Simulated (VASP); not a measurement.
Input:

```
C64H
1.0
    7.14656     0.00000     0.00000
    0.00000     7.14656     0.00000
    0.00000     0.00000     7.14656
C H
64 1
Direct
  0.50000   0.00000   0.00000
  0.61957   0.12655   0.12215
  0.75000   0.25000   0.00000
  0.87500   0.37500   0.12500
  0.75000   0.00000   0.25000
  0.87500   0.12500   0.37500
  0.00000   0.00000   0.00000
  0.12121   0.12542   0.12769
  0.24706   0.24425   0.00681
  0.37883   0.37568   0.12021
  0.50351   0.50035   0.00429
  0.62804   0.61821   0.12518
  0.75000   0.75000   0.00000
  0.87500   0.87500   0.12500
  0.24490   0.99762   0.24538
  0.37977   0.12648   0.37437
  0.50284   0.25689   0.25192
  0.61825   0.36995   0.37704
  0.74306   0.49400   0.25096
  0.87500   0.62500   0.37500
  0.50331   0.00697   0.49333
  0.63193   0.11939   0.62916
  0.74404   0.24695   0.49419
  0.87500   0.37500   0.62500
  0.75000   0.00000   0.75000
  0.87500   0.12500   0.87500
  0.00000   0.50000   0.00000
  0.12385   0.61821   0.12324
  0.25000   0.75000   0.00000
  0.37500   0.87500   0.12500
  0.00105   0.24619   0.25017
  0.12594   0.37515   0.37509
  0.24943   0.50061   0.25107
  0.36849   0.62077   0.37168
  0.50209   0.75670   0.25303
  0.62500   0.87500   0.37500
  0.00000   0.00000   0.50000
  0.11979   0.13041   0.61950
  0.24331   0.24455   0.49643
  0.37997   0.36814   0.61974
  0.49707   0.50056   0.49459
  0.62900   0.62082   0.62419
  0.75000   0.75000   0.50000
  0.87500   0.87500   0.62500
  0.25000   0.00000   0.75000
  0.37500   0.12500   0.87500
  0.50564   0.25027   0.75613
  0.62500   0.37500   0.87500
  0.75000   0.50000   0.75000
  0.87500   0.62500   0.87500
  0.00000   0.75000   0.25000
  0.12500   0.87500   0.37500
  0.99934   0.49491   0.49368
  0.11823   0.63087   0.62143
  0.24605   0.74825   0.49908
  0.37500   0.87500   0.62500
  0.00000   0.25000   0.75000
  0.12500   0.37500   0.87500
  0.24367   0.49710   0.74365
  0.37500   0.62500   0.87500
  0.50000   0.75000   0.75000
  0.62500   0.87500   0.87500
  0.00000   0.75000   0.75000
  0.12500   0.87500   0.87500
  0.37195   0.37247   0.37873
```

All values below come from PBE GGA, VASP's PBE PAW potentials (set 64) (plane waves; VASP). Run with PREC = Normal, LREAL = Auto, ISYM = 0, EDIFF = 1E-5, 400 eV cut-off, 1×1×1 Γ-centred mesh, Gaussian smearing of 0.050 eV, potentials C H. Starting moments (MAGMOM): 65*0.0154. The cell's moment is fixed (NUPDOWN = 1).

The supercell is sampled at Γ alone, which is coarse: total energies, pressure and levels can be off, energies of defects by several tenths of an eV.

Question: The ions are relaxed. Give the cell that the relaxation ends in.

Answer: 
```
C64H
1.0
    7.14656     0.00000     0.00000
    0.00000     7.14656     0.00000
    0.00000     0.00000     7.14656
C H
64 1
Cartesian
  3.57101   7.14049   7.14111
  4.47280   0.87891   0.87999
  5.35805   1.78085   7.14134
  6.24963   2.67567   0.88791
  5.35811   7.14032   1.78134
  6.24956   0.88686   2.67585
  7.14246   7.14227   7.14310
  0.88929   0.88874   0.88969
  1.78088   1.77996   7.13546
  2.67635   2.67524   0.86470
  3.57188   3.57097   7.13548
  4.46340   4.46259   0.88949
  5.35656   5.35550   7.14283
  6.24963   6.24877   0.89101
  1.78097   7.13458   1.78088
  2.67642   0.86275   2.67638
  3.57399   1.77820   1.77930
  4.48879   2.67534   2.67611
  5.36438   3.57115   1.78075
  6.24959   4.46443   2.67637
  3.57200   7.13425   3.57195
  4.46337   0.88849   4.46313
  5.36425   1.78001   3.57164
  6.24967   2.67535   4.46519
  5.35637   7.14232   5.35606
  6.24949   0.89037   6.24973
  7.14121   3.57051   7.14128
  0.87980   4.47197   0.88023
  1.78137   5.35721   7.14171
  2.67635   6.24900   0.88776
  7.13480   1.78007   1.78086
  0.86311   2.67548   2.67653
  1.77904   3.57265   1.77942
  2.67644   4.48805   2.67642
  3.57201   5.36359   1.78080
  4.46534   6.24893   2.67616
  7.14123   7.14065   3.57107
  0.87964   0.87898   4.47336
  1.77899   1.77830   3.57413
  2.67626   2.67551   4.48978
  3.57360   3.57266   3.57366
  4.47261   4.47168   4.47261
  5.35790   5.35722   3.57100
  6.24948   6.24911   4.46141
  1.78133   7.14036   5.35831
  2.67616   0.88688   6.24991
  3.57179   1.77991   5.36439
  4.46497   2.67541   6.24985
  5.35788   3.57008   5.35810
  6.24961   4.46091   6.24959
  7.14124   5.35737   1.78171
  0.88783   6.24901   2.67645
  7.13497   3.57111   3.57215
  0.88939   4.46261   4.46329
  1.78092   5.36330   3.57210
  2.67638   6.24873   4.46514
  7.14115   1.78085   5.35840
  0.88765   2.67570   6.25003
  1.78065   3.57116   5.36464
  2.67632   4.46423   6.25014
  3.57099   5.35704   5.35816
  4.46187   6.24888   6.24957
  7.14260   5.35580   5.35637
  0.89057   6.24894   6.25005
  2.67179   2.67375   2.68176
``` The cell ends with 1.00 μB, on the first 30 sites 0.00 0.03 0.00 0.00 0.00 0.00 0.00 0.01 0.00 0.02 0.00 0.01 0.00 0.00 0.00 0.02 0.00 0.02 0.00 0.00 0.00 0.01 0.00 0.00 0.00 0.00 0.00 0.03 0.00 0.00 μB.

Question: How much energy does the relaxation gain?

Answer: The energy (σ→0) changes by -33.3 meV/atom, in 17 ionic steps.

The cell is a supercell with a defect, built from C (diamond): H_i. The hydrogen starts and stays near the tetrahedral interstitial site, which is metastable: bond-centred hydrogen is lower in energy in diamond. The start also has carbon atoms around it shifted off their lattice sites, so the energy gained includes their return.
